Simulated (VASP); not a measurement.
These are SCAN meta-GGA, VASP's PBE PAW potentials (set 64) (plane waves; VASP) values and carry that method's errors.

VASP input:

KPOINTS:
```
Automatic mesh
0
Gamma
6 6 6
0 0 0
```

INCAR:
```
ALGO  =  Normal
EDIFF  =  1E-7
ENCUT  =  520
ISIF  =  2
ISMEAR  =  -5
LASPH  =  T
LCHARG  =  F
LEFG  =  T
LMAXMIX  =  4
LMIXTAU  =  T
LORBIT  =  11
LREAL  =  F
LWAVE  =  F
METAGGA  =  SCAN
NEDOS  =  601
NELM  =  100
PREC  =  Accurate
SYSTEM  =  BaSnO3
```

**KPOINTS_OPT**
```
k-points along high-symmetry lines
10
Line-mode
Reciprocal
  0.000000   0.000000   0.000000 ! GAMMA
  0.000000   0.500000   0.000000 ! X

  0.000000   0.500000   0.000000 ! X
  0.500000   0.500000   0.000000 ! M

  0.500000   0.500000   0.000000 ! M
  0.000000   0.000000   0.000000 ! GAMMA

  0.000000   0.000000   0.000000 ! GAMMA
  0.500000   0.500000   0.500000 ! R

  0.500000   0.500000   0.500000 ! R
  0.000000   0.500000   0.000000 ! X

  0.500000   0.500000   0.500000 ! R
  0.500000   0.500000   0.000000 ! M
```

POSCAR:
```
BaSnO3
1
    4.1357999885     0.0000000000     0.0000000000
    0.0000000000     4.1357999885     0.0000000000
    0.0000000000     0.0000000000     4.1357999885
Ba Sn O
1 1 3
Direct
  0.0000000000   0.0000000000   0.0000000000
  0.5000000000   0.5000000000   0.5000000000
  0.5000000000   0.0000000000   0.5000000000
  0.0000000000   0.5000000000   0.5000000000
  0.5000000000   0.5000000000   0.0000000000
```

POTCAR, in this order: Ba_sv Sn_d O (PBE.64 set). Program: vasp_std.

Problem. What will the output report for the number of irreducible k-points (NKPTS), largest plane-wave count, number of space-group operations, FFT grid (NGX, NGY, NGZ)?

Solution. 
| Property | Result |
|---|---|
| number of irreducible k-points (NKPTS) | 20 |
| largest plane-wave count | 1935 |
| number of space-group operations | 48 |
| FFT grid (NGX, NGY, NGZ) | 32 × 32 × 32 |

The compound is BaSnO3 in the cubic perovskite structure. It was relaxed first.
